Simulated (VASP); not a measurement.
Output of a VASP run:

### OSZICAR
```
       N       E                     dE             d eps       ncg     rms          rms(c)
DAV:   1     0.124005165257E+03    0.12401E+03   -0.90722E+03   288   0.785E+02
DAV:   2    -0.120686540986E+02   -0.13607E+03   -0.13546E+03   304   0.225E+02
DAV:   3    -0.250970738334E+02   -0.13028E+02   -0.13011E+02   440   0.614E+01
DAV:   4    -0.252869841954E+02   -0.18991E+00   -0.18987E+00   304   0.809E+00
DAV:   5    -0.252978555666E+02   -0.10871E-01   -0.10871E-01   376   0.128E+00    0.171E+01
DAV:   6    -0.233290099502E+02    0.19688E+01   -0.83551E+00   256   0.159E+01    0.847E+00
DAV:   7    -0.232174015459E+02    0.11161E+00   -0.67605E-01   344   0.487E+00    0.289E+00
DAV:   8    -0.232122603259E+02    0.51412E-02   -0.76647E-02   304   0.164E+00    0.685E-01
DAV:   9    -0.232101351534E+02    0.21252E-02   -0.61918E-03   296   0.595E-01    0.399E-01
DAV:  10    -0.232096170808E+02    0.51807E-03   -0.26620E-03   312   0.352E-01    0.201E-01
DAV:  11    -0.232096947967E+02   -0.77716E-04   -0.10818E-04   328   0.812E-02    0.870E-02
DAV:  12    -0.232099302928E+02   -0.23550E-03   -0.34721E-04   264   0.755E-02    0.314E-02
DAV:  13    -0.232100300593E+02   -0.99767E-04   -0.13210E-05   352   0.177E-02    0.166E-02
DAV:  14    -0.232102794241E+02   -0.24936E-03   -0.99019E-05   280   0.360E-02    0.217E-02
DAV:  15    -0.232102917218E+02   -0.12298E-04   -0.90454E-06   320   0.117E-02    0.124E-02
DAV:  16    -0.232103756094E+02   -0.83888E-04   -0.10493E-05   280   0.126E-02    0.135E-02
DAV:  17    -0.232104203990E+02   -0.44790E-04   -0.22477E-06   264   0.595E-03    0.949E-03
DAV:  18    -0.232104670270E+02   -0.46628E-04   -0.46356E-06   272   0.736E-03    0.554E-03
DAV:  19    -0.232104747024E+02   -0.76754E-05   -0.35087E-07   256   0.212E-03    0.225E-03
DAV:  20    -0.232104786118E+02   -0.39094E-05   -0.25396E-07   232   0.178E-03    0.396E-04
DAV:  21    -0.232104796340E+02   -0.10222E-05   -0.56019E-08   216   0.780E-04    0.157E-04
DAV:  22    -0.232104798024E+02   -0.16831E-06   -0.76647E-09   200   0.348E-04
   1 F= -.23210480E+02 E0= -.23210480E+02  d E =-.176741E-25
```

OUTCAR:
```
------------------------ aborting loop because EDIFF is reached ----------------------------------------
  FORCE on cell =-STRESS in cart. coord.  units (eV):
  Direction    XX          YY          ZZ          XY          YZ          ZX
  --------------------------------------------------------------------------------------
  Total       -1.0993877     -1.0993884     -1.5104430      0.0000004      0.0000000     -0.0000000
  in kB       -9.1513358     -9.1513419    -12.5729723      0.0000029      0.0000000     -0.0000000
  external PRESSURE =     -10.2918833 kB  Pullay stress =       0.0000000 kB
  volume of cell :      192.48
      direct lattice vectors                 reciprocal lattice vectors
     3.621366000  0.000000000  0.000000000     0.276138893  0.159428899  0.000000000
    -1.810684000  3.136196000  0.000000000     0.000000000  0.318857622  0.000000000
     0.000000000  0.000000000 16.947332000     0.000000000  0.000000000  0.059006338
 POSITION                                       TOTAL-FORCE (eV/Angst)
 -----------------------------------------------------------------------------------
      0.00000      0.00000      8.47367         0.000000      0.000000      0.000000
     -0.00000      2.09080      9.94734        -0.000000      0.000000     -0.438400
      1.81068      1.04540      6.99999         0.000000     -0.000000      0.438400
 -----------------------------------------------------------------------------------
    total drift:                               -0.000000      0.000000      0.000000
  FREE ENERGIE OF THE ION-ELECTRON SYSTEM (eV)
  ---------------------------------------------------
  free  energy   TOTEN  =       -23.2104798024 eV

  energy  without entropy=      -23.2104798024  energy(sigma->0) =      -23.21047980
```
(Selected blocks of OUTCAR.)

File POSCAR:
```
ZrS2
1
    3.6213660000     0.0000000000     0.0000000000
   -1.8106840000     3.1361960000     0.0000000000
    0.0000000000     0.0000000000    16.9473320000
Zr S
1 2
Direct
  0.0000000000   0.0000000000   0.5000000000
  0.3333330000   0.6666670000   0.5869560000
  0.6666670000   0.3333330000   0.4130440000
```

### Question
Reconstruct the remaining input files.

### Answer
One answer among several that fit: the input of the run itself, LDA (Ceperley-Alder, Perdew-Zunger), plane waves, VASP's LDA PAW potentials (set 64).

**INCAR**
```
SYSTEM = ZrS2
PREC = Accurate; ENCUT = 300; LREAL = F
LASPH = T
EDIFF = 1E-6; NELM = 100; ALGO = Normal
LMAXMIX = 4
ISMEAR = 0; SIGMA = 0.05
ISIF = 2
LWAVE = F; LCHARG = F
```

File KPOINTS:
```
Automatic mesh
0
Gamma
6 6 1
0 0 0
```

POTCAR, in this order: Zr_sv S (LDA.64 set). Program: vasp_std.

At this cut-off the stress carries a Pulay error, which pulls relaxed volumes low. The cell holds a wide vacuum, so values per volume refer to the whole cell.

The cell is a sheet with vacuum, built from a generated structure.
